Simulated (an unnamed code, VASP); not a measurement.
# Cross-check of C (twisted graphene double bilayer, 13.17 deg) between VASP and the unnamed code

Wanted: the spread between two codes on one cell, functional and k mesh. The cell is taken from a series of runs on this material, whose earlier steps may have relaxed, scaled, displaced or heated it; both programs get it as it stands.

Method: plane waves, with VASP 6.6.1 beside it; PBEsol, in the unnamed code.

## Step 1: The structure

The cell holds 152 atoms: 152 C. Cell: a = 10.723 Å, b = 10.723 Å, c = 24.080 Å, α = 90.0°, β = 90.0°, γ = 120.0°. It derives from C (graphene). As first built, before any earlier steps moved the atoms or strained the cell (in the runner's words): graphene (a = 2.46 A) under graphene (a = 2.46 A), double bilayer, commensurate cell of 19 unit cells a layer, twist 13.17 deg; facing atoms 3.44, 3.32, 3.32 A apart;; minimised with a classical potential. Vacuum lies along c.

## Step 2: VASP: single point, PBEsol

A single point takes one fixed geometry, so differences don't come from the geometry; what else differs is listed under the comparison.

Lines of VASP's logs that name or quote its potential files are left out.

The input, INCAR:

```
SYSTEM = C
PREC = Accurate
ENCUT = 520
EDIFF = 1E-06
NELM = 120
ISMEAR = 0
SIGMA = 0.05
LREAL = Auto
ALGO = Normal
GGA = PS
NBANDS = 410
LORBIT = 11
LWAVE = .FALSE.
LCHARG = .FALSE.
ISIF = 2
LASPH = .TRUE.
GGA_COMPAT = .FALSE.
EFERMI = MIDGAP
```

The input, POSCAR:

```
C
1.0
   10.7229000000      0.0000000000      0.0000000000
   -5.3614500000      9.2863000000      0.0000000000
    0.0000000000      0.0000000000     24.0800000000
C
152
Direct
    0.1754400000      0.7719300000      0.2912600000
    0.1929800000      0.6491200000      0.2912200000
    0.2807000000      0.0350900000      0.2912500000
    0.2982500000      0.9122800000      0.2912200000
    0.1228100000      0.1403500000      0.2912600000
    0.1403500000      0.0175400000      0.2912200000
    0.2280700000      0.4035100000      0.2912600000
    0.2456100000      0.2807000000      0.2912200000
    0.3333300000      0.6666700000      0.2912600000
    0.3508800000      0.5438600000      0.2912200000
    0.4386000000      0.9298200000      0.2912500000
    0.4561400000      0.8070200000      0.2912200000
    0.3859600000      0.2982500000      0.2912500000
    0.4035100000      0.1754400000      0.2912100000
    0.4912300000      0.5614000000      0.2912500000
    0.5087700000      0.4386000000      0.2912100000
    0.5964900000      0.8245600000      0.2912600000
    0.6140400000      0.7017500000      0.2912200000
    0.7017500000      0.0877200000      0.2912500000
    0.7193000000      0.9649100000      0.2912200000
    0.5438600000      0.1929800000      0.2912400000
    0.5614000000      0.0701800000      0.2912100000
    0.6491200000      0.4561400000      0.2912400000
    0.6666700000      0.3333300000      0.2912000000
    0.7543900000      0.7193000000      0.2912500000
    0.7719300000      0.5964900000      0.2912100000
    0.8596500000      0.9824600000      0.2912600000
    0.8771900000      0.8596500000      0.2912200000
    0.8070200000      0.3508800000      0.2912400000
    0.8245600000      0.2280700000      0.2912100000
[... 116 atom lines left out ...]
    0.0701700000      0.5614100000      0.7112700000
    0.0526300000      0.4210600000      0.7112400000
    0.2280700000      0.8245600000      0.7112700000
    0.2105300000      0.6842100000      0.7112300000
    0.1754400000      0.4035100000      0.7112700000
    0.1578900000      0.2631600000      0.7112300000
```

The input, KPOINTS:

```
Automatic mesh
0
Gamma
2 2 1
0 0 0
```

PAW data sets: C (PBE family, release 64).

The run is started by

```console
$ export OMP_NUM_THREADS=3
$ mpirun -np 1 vasp_std
```

Numbers of over 12 decimals in the logs are rounded to 6 here.

Output:

```text
[banner, memory and clock lines left out]
running    1 mpi-ranks, on    1 nodes
[...]
Offloading initialized ...    1 GPUs detected
[...]
|                                                                             |
|               ----> ADVICE to this user running VASP <----                  |
|                                                                             |
|     You enforced a specific xc type in the INCAR file but a different       |
|     [... a line on the potential file left out ...]
|     I HOPE YOU KNOW WHAT YOU ARE DOING!                                     |
|                                                                             |

 LDA part: xc-table for (Slater+PW92), standard interpolation
 POSCAR, INCAR and KPOINTS ok, starting setup
[...]
entering main loop
       N       E                     dE             d eps       ncg     rms          rms(c)
DAV:   1     0.406458793370E+04    0.40646E+04   -0.28247E+05  3304   0.129E+03
DAV:   2    -0.101475295207E+04   -0.50793E+04   -0.48470E+04  4356   0.312E+02
DAV:   3    -0.154082414273E+04   -0.52607E+03   -0.52010E+03  3912   0.990E+01
DAV:   4    -0.155732527112E+04   -0.16501E+02   -0.16439E+02  4192   0.197E+01
[...]
DAV:  21    -0.146584168686E+04   -0.16843E-04   -0.40366E-07  2200   0.737E-04    0.513E-04
DAV:  22    -0.146584169132E+04   -0.44655E-05   -0.20623E-07  2168   0.508E-04    0.245E-04
DAV:  23    -0.146584169163E+04   -0.30379E-06   -0.25602E-08  2256   0.244E-04
   1 F= -.14658417E+04 E0= -.14658417E+04  d E =-.591568-107
```

OUTCAR, selected parts (step 2):

```text
  FREE ENERGIE OF THE ION-ELECTRON SYSTEM (eV)
  ---------------------------------------------------
  free  energy   TOTEN  =     -1465.8416916272 eV

  energy  without entropy=    -1465.8416916272  energy(sigma->0) =    -1465.84169163
```

## Step 3: unnamed code: single point, PBEsol

The unnamed code runs on its default PAW (the set named soft_2) files.

The same cell, functional, mesh and smearing now go to the unnamed code, which takes its cutoff from its data sets.

The input, input.yaml:

```yaml
crystal:
  lattice:
    - [10.7229, 0.0, 0.0]
    - [-5.36145, 9.2863, 0.0]
    - [0.0, 0.0, 24.08]
  atoms:
    - { symbol: C, position: [0.17544, 0.77193, 0.29126] }
    - { symbol: C, position: [0.19298, 0.64912, 0.29122] }
    - { symbol: C, position: [0.2807, 0.03509, 0.29125] }
    - { symbol: C, position: [0.29825, 0.91228, 0.29122] }
    - { symbol: C, position: [0.12281, 0.14035, 0.29126] }
    - { symbol: C, position: [0.14035, 0.01754, 0.29122] }
    - { symbol: C, position: [0.22807, 0.40351, 0.29126] }
    - { symbol: C, position: [0.24561, 0.2807, 0.29122] }
    - { symbol: C, position: [0.33333, 0.66667, 0.29126] }
    - { symbol: C, position: [0.35088, 0.54386, 0.29122] }
    - { symbol: C, position: [0.4386, 0.92982, 0.29125] }
    - { symbol: C, position: [0.45614, 0.80702, 0.29122] }
    - { symbol: C, position: [0.38596, 0.29825, 0.29125] }
    - { symbol: C, position: [0.40351, 0.17544, 0.29121] }
    - { symbol: C, position: [0.49123, 0.5614, 0.29125] }
    - { symbol: C, position: [0.50877, 0.4386, 0.29121] }
    - { symbol: C, position: [0.59649, 0.82456, 0.29126] }
    - { symbol: C, position: [0.61404, 0.70175, 0.29122] }
    - { symbol: C, position: [0.70175, 0.08772, 0.29125] }
    - { symbol: C, position: [0.7193, 0.96491, 0.29122] }
    - { symbol: C, position: [0.54386, 0.19298, 0.29124] }
    - { symbol: C, position: [0.5614, 0.07018, 0.29121] }
    - { symbol: C, position: [0.64912, 0.45614, 0.29124] }
    - { symbol: C, position: [0.66667, 0.33333, 0.2912] }
    - { symbol: C, position: [0.75439, 0.7193, 0.29125] }
    - { symbol: C, position: [0.77193, 0.59649, 0.29121] }
    - { symbol: C, position: [0.85965, 0.98246, 0.29126] }
    - { symbol: C, position: [0.87719, 0.85965, 0.29122] }
    - { symbol: C, position: [0.80702, 0.35088, 0.29124] }
    - { symbol: C, position: [0.82456, 0.22807, 0.29121] }
[... 116 atom lines left out ...]
    - { symbol: C, position: [0.07017, 0.56141, 0.71127] }
    - { symbol: C, position: [0.05263, 0.42106, 0.71124] }
    - { symbol: C, position: [0.22807, 0.82456, 0.71127] }
    - { symbol: C, position: [0.21053, 0.68421, 0.71123] }
    - { symbol: C, position: [0.17544, 0.40351, 0.71127] }
    - { symbol: C, position: [0.15789, 0.26316, 0.71123] }
kpoints:
  mp_grid: { grid: [2, 2, 1] }
hamiltonian:
  xc: pbesol
scf:
  occupations: { method: gaussian, width: 0.05 }
output:
  forces: true
  populations: true
  dos:
    method: { smearing: { sigma: 0.1 } }
    de: 0.1
    projected:
      site_lists:
        C: [C]
        layer_1: [0, 1, 2, 3, 4, 5, 6, 7, 8, 9, 10, 11, 12, 13, 14, 15, 16, 17, 18, 19, 20, 21, 22, 23, 24, 25, 26, 27, 28, 29, 30, 31, 32, 33, 34, 35, 36, 37]
        layer_2: [38, 39, 40, 41, 42, 43, 44, 45, 46, 47, 48, 49, 50, 51, 52, 53, 54, 55, 56, 57, 58, 59, 60, 61, 62, 63, 64, 65, 66, 67, 68, 69, 70, 71, 72, 73, 74, 75]
        layer_3: [76, 77, 78, 79, 80, 81, 82, 83, 84, 85, 86, 87, 88, 89, 90, 91, 92, 93, 94, 95, 96, 97, 98, 99, 100, 101, 102, 103, 104, 105, 106, 107, 108, 109, 110, 111, 112, 113]
        layer_4: [114, 115, 116, 117, 118, 119, 120, 121, 122, 123, 124, 125, 126, 127, 128, 129, 130, 131, 132, 133, 134, 135, 136, 137, 138, 139, 140, 141, 142, 143, 144, 145, 146, 147, 148, 149, 150, 151]
  eigenvalues: true
  write_density: true
  write_potential: true
  volumetric_format: npy
```

The run is started by

```console
$ dft run input.yaml --threads 8 --pin off --max-ram 15872MiB --backend cpu --events-out ev --progress --plain --runs-dir out
```

Output:

```text
Warning: at least one further symmetry operation maps every atom of the structure, as the run holds it, onto an atom to within 2.12e-5 (fractional), and is not used: no operation is sought that the atoms, as the run holds them, miss by more than 2.00e-5, twice crystal.symmetry.tolerance (1.0e-5). The run uses 1 unitary operations. The run imposes no operation that its atoms and lattice do not hold. Figures that only  [...]
Warning: 1 further operations each map every atom onto an atom to within the bar at which the run's group was sought, crystal.symmetry.tolerance = 1.0e-5 (fractional) or twice it, and were not used: together with those that the run uses (1 unitary) they do not form a group (the best of them misses by 1.36e-5). An atom lies off a symmetric position by an amount comparable with the tolerance. The run imposes no operation that its atoms and lattice do not hold. Figures that only the operations left out would make equal are not made equal, and some can differ by far more than the structure misses those operations by: [rest of the remark cut]
Engine: dft, aarch64-unknown-linux-gnu
Pseudopotentials: kind: paw
Pseudopotential: C, paw, valence charge 4, recommended cutoff 420 eV (normal), C.paw
Functional definition: PBEsol
  exchange = pbesol_x
  correlation = pbesol_c
Crystal: 152 atoms, lattice volume = 2397.792 Å³
Basis set: ecut = 420 eV, 46695 PW (Γ), exchange–correlation on 144×144×324 points (8 copies of the dense FFT grid, shifted against one another)
Bands: 456, of which v1, the nominal top of the filled ones, is band 304 counted from 1 (303 counted from 0)
Symmetry: 1 space group operations
Space group: P1 (ITA 1), of the structure as read, at distance tolerance 1.3e-4 Å
k-points: 4
Non-local potential: C, projectors of the file, l = 0: 2, l = 1: 2, l = 2: 1
PAW form: soft (Blöchl's): semilocal exchange-correlation on the pseudo side does not see the compensation charge
PAW frozen core: C, regenerated for the run's functional, and the local potential with it (the file was generated under x = pbe(κ = 0.804, μ = 0.219515), c = pbe(β = 0.066725))
PAW one-centre angular grid: C, 110 points (default); XC on 64 Gauss nodes
Initial density: superposition of atomic densities (neutral atoms: chi_scale 0, normalization atom), corrected by the library's trained network
Initial wavefunctions: pseudopotential atomic-orbital guess
Functional: x = pbesol(κ = 0.804, μ = 0.123457), c = pbesol(β = 0.046)
SCF iter   1: F=—  HF=-37496.640864 eV  |F-HF|=—  |Δ(HF+E_count)|=         —  Δρ=2.71e-3  dr2=1.30e-1  ethr=1.77e-3  ⟨swp⟩=8.2  Hψ=10174  notcnv=0  defer=402
preconditioner: auto → Resta (q_TF=auto, 2.171 Å⁻¹)  ε∞=2.5  [insulator: Δε(μ)=1.561 eV  Ē_g=15.304 eV  σ=0.050 eV  W_gap=1.00  n_scr=412 (ndim 8)  ℏωp=18.7 eV  f_vac=0.438  D(μ)=0.00/eV (n_scr^D=0)  ε∞_Penn≈2.5  vacuum switching on, ρ_ref=1.7e-2 e/Å³]
SCF iter   2: F=—  HF=-37496.664588 eV  |F-HF|=—  |Δ(HF+E_count)|=   2.37e-2  Δρ=1.36e-3  dr2=2.77e-2  ethr=2.13e-5  ⟨swp⟩=2.2  Hψ=3229  notcnv=0  defer=481
SCF iter   3: F=—  HF=-37496.675276 eV  |F-HF|=—  |Δ(HF+E_count)|=   1.07e-2  Δρ=2.66e-4  dr2=2.27e-3  ethr=4.56e-6  ⟨swp⟩=2.2  Hψ=2474  notcnv=0  defer=481
SCF iter   4: F=—  HF=-37496.675889 eV  |F-HF|=—  |Δ(HF+E_count)|=   6.13e-4  Δρ=8.69e-5  dr2=3.79e-4  ethr=3.73e-7  ⟨swp⟩=2.0  Hψ=2165  notcnv=0  defer=481
SCF iter   5: F=—  HF=-37496.676180 eV  |F-HF|=—  |Δ(HF+E_count)|=   2.91e-4  Δρ=3.31e-5  dr2=4.28e-5  ethr=6.23e-8  ⟨swp⟩=2.0  Hψ=2146  notcnv=0  defer=481
SCF iter   6: F=—  HF=-37496.678875 eV  |F-HF|=—  |Δ(HF+E_count)|=   2.70e-3  Δρ=1.55e-5  dr2=7.15e-6  ethr=7.03e-9  ⟨swp⟩=3.0  Hψ=2879  notcnv=0  defer=481
SCF iter   7: F=—  HF=-37496.678883 eV  |F-HF|=—  |Δ(HF+E_count)|=   7.46e-6  Δρ=4.78e-6  dr2=6.82e-7  ethr=1.18e-9  ⟨swp⟩=2.0  Hψ=2176  notcnv=0  defer=481
[...]
k-point 3: bands = [... 300 lower, 1.0760, 1.0768, 1.1754, 1.1767, 2.7398, 2.7408, 2.8935, 2.8944, ... 148 higher]
--- Löwdin populations: 152 sites ---
  site symbol       q [e]
     0      C      3.9645
     1      C      3.9608
     2      C      3.9645
     3      C      3.9608
     4      C      3.9645
     5      C      3.9608
     6      C      3.9645
     7      C      3.9608
     8      C      3.9645
     9      C      3.9608
    10      C      3.9644
    11      C      3.9608
    12      C      3.9644
    13      C      3.9607
    14      C      3.9644
    15      C      3.9607
    16      C      3.9645
    17      C      3.9608
    18      C      3.9644
    19      C      3.9608
    20      C      3.9644
    21      C      3.9607
    22      C      3.9644
    23      C      3.9607
[...]
144      C      3.9608
   145      C      3.9644
   146      C      3.9608
   147      C      3.9644
   148      C      3.9608
   149      C      3.9645
   150      C      3.9608
   151      C      3.9645
  spilling = 0.008785 (of n_electrons = 608.000000)
```

The job ended after 2.3 min (8 threads of Arm Neoverse V2, shared host; peak memory 11 GiB).

The column dr2 measures how far the density is from self-consistency, as an energy; F and HF (Harris–Foulkes) agree once it is small.

## Step 4: Differences

Known differences besides the potentials themselves: the cutoff is 420 eV in the unnamed code and 520 eV in VASP (PREC = Accurate, projectors in real space); the unnamed code makes its cores anew for this functional, VASP keeps those of its PBE data sets. Total energies have different zeros and are not compared.

Compared:

| quantity | unnamed code | VASP | difference |
| --- | --- | --- | --- |
| gap on the k mesh (eV) | 1.563 | 1.562 | +0.001 |

The largest component of a force difference here is 12 meV/Å. A gap on the mesh is an upper bound, since the band edges may lie between its points. Where the cell holds vacuum, a pressure given here is an average over it and none of the material.

## Step 5: Summary of results

```
difference in gap on the k mesh (single point, PBEsol) : 5.8e-4 eV
```

The difference in gap on the k mesh is 5.8e-4 eV (single point, PBEsol), within the 0.08 eV picked in this series as the mark of a large difference. How closely two codes agree says nothing of how well the functional describes the real material.

[Lines on the potential files, build, host, timing and source positions are cut from VASP's logs without a mark.]

[Logs are printed without paths, hosts, clocks, repeated set-up lines and the standing remarks that a program may print on its own settings, such as how far it seeks lower states.]

[Hosts, paths, dates, database ids (printed as entryN), source tags and the programs' standing remarks are cut or masked in the printed files.]

[VASP runs that did not converge can be left out without a line of their own.]
